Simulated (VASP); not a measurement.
Output of a VASP run:

### OSZICAR
```
       N       E                     dE             d eps       ncg     rms          rms(c)
DAV:   1    -0.661439042572E+01   -0.66144E+01   -0.37156E-01   560   0.492E+00    0.863E-01
DAV:   2    -0.661579750704E+01   -0.14071E-02   -0.31579E-02   590   0.101E+00    0.484E-01
DAV:   3    -0.661408930992E+01    0.17082E-02   -0.33726E-03   686   0.452E-01    0.247E-01
DAV:   4    -0.661382268818E+01    0.26662E-03   -0.80637E-04   586   0.200E-01    0.143E-01
DAV:   5    -0.661376358864E+01    0.59100E-04   -0.97274E-05   620   0.745E-02    0.861E-02
DAV:   6    -0.661373600009E+01    0.27589E-04   -0.13190E-05   614   0.325E-02    0.487E-02
DAV:   7    -0.661372595463E+01    0.10045E-04   -0.52034E-06   614   0.186E-02    0.268E-02
DAV:   8    -0.661372272292E+01    0.32317E-05   -0.19716E-06   578   0.111E-02    0.148E-02
DAV:   9    -0.661372185783E+01    0.86509E-06   -0.72190E-07   304   0.683E-03
   1 F= -.66137219E+01 E0= -.66137219E+01  d E =-.466194E-11
       N       E                     dE             ncg
```

**OUTCAR**
```
------------------------ aborting loop because EDIFF is reached ----------------------------------------
  FORCE on cell =-STRESS in cart. coord.  units (eV):
  Direction    XX          YY          ZZ          XY          YZ          ZX
  --------------------------------------------------------------------------------------
  Total       -0.0970607     -0.0970607     -0.0970607      0.0000000      0.0000000      0.0000000
  in kB       -2.3449822     -2.3449822     -2.3449822      0.0000000      0.0000000      0.0000000
  external PRESSURE =      -2.3449822 kB  Pullay stress =       0.0000000 kB
  volume of cell :       66.32
      direct lattice vectors                 reciprocal lattice vectors
     4.047667274  0.000000000  0.000000000     0.247055880  0.000000000  0.000000000
     0.000000000  4.047667274  0.000000000     0.000000000  0.247055880  0.000000000
     0.000000000  0.000000000  4.047667274     0.000000000  0.000000000  0.247055880
  FREE ENERGIE OF THE ION-ELECTRON SYSTEM (eV)
  ---------------------------------------------------
  free  energy   TOTEN  =        -6.6137218578 eV

  energy  without entropy=       -6.6137218578  energy(sigma->0) =       -6.61372186

  exchange ACFDT corr.  =         0.00000000  see jH, gK, PRB 81, 115126
```
(Selected blocks of OUTCAR.)

File POSCAR:
```
TlBr
1
    4.0476672739     0.0000000000     0.0000000000
    0.0000000000     4.0476672739     0.0000000000
    0.0000000000     0.0000000000     4.0476672739
Tl Br
1 1
Direct
  0.0000000000   0.0000000000   0.0000000000
  0.5000000000   0.5000000000   0.5000000000
```

Q: Write an INCAR and KPOINTS that could have produced this output.

A: This is not unique; one that fits is the input of the run itself, HSE06 screened hybrid, plane waves, VASP's PBE PAW potentials (set 64).

INCAR:
```
SYSTEM = TlBr
PREC = Accurate; ENCUT = 520; LREAL = .FALSE.
LASPH = .TRUE.; ISYM = 3
EDIFF = 1E-6; NELM = 60; ALGO = Normal
LMAXMIX = 4
ISMEAR = 0; SIGMA = 0.05
GGA = PE; LHFCALC = .TRUE.; AEXX = 0.25
HFSCREEN = 0.2; PRECFOCK = Fast
ISIF = 2
LWAVE = .FALSE.; LCHARG = .FALSE.
```

### KPOINTS
```
Automatic mesh
0
Gamma
6 6 6
0 0 0
```

KPOINTS_OPT:
```
named points and PBE's band edges
5
Reciprocal
  0.000000   0.000000   0.000000 1 ! GAMMA
  0.500000   0.500000   0.500000 1 ! R
  0.500000   0.500000   0.000000 1 ! M
  0.000000   0.500000   0.000000 1 ! X
  0.000000   0.464290   0.000000 1 ! near an edge
```

POTCAR, in this order: Tl_d Br (PBE.64 set). Program: vasp_std. Read from the step before: WAVECAR.

The compound is TlBr in the CsCl type structure. It was relaxed first.
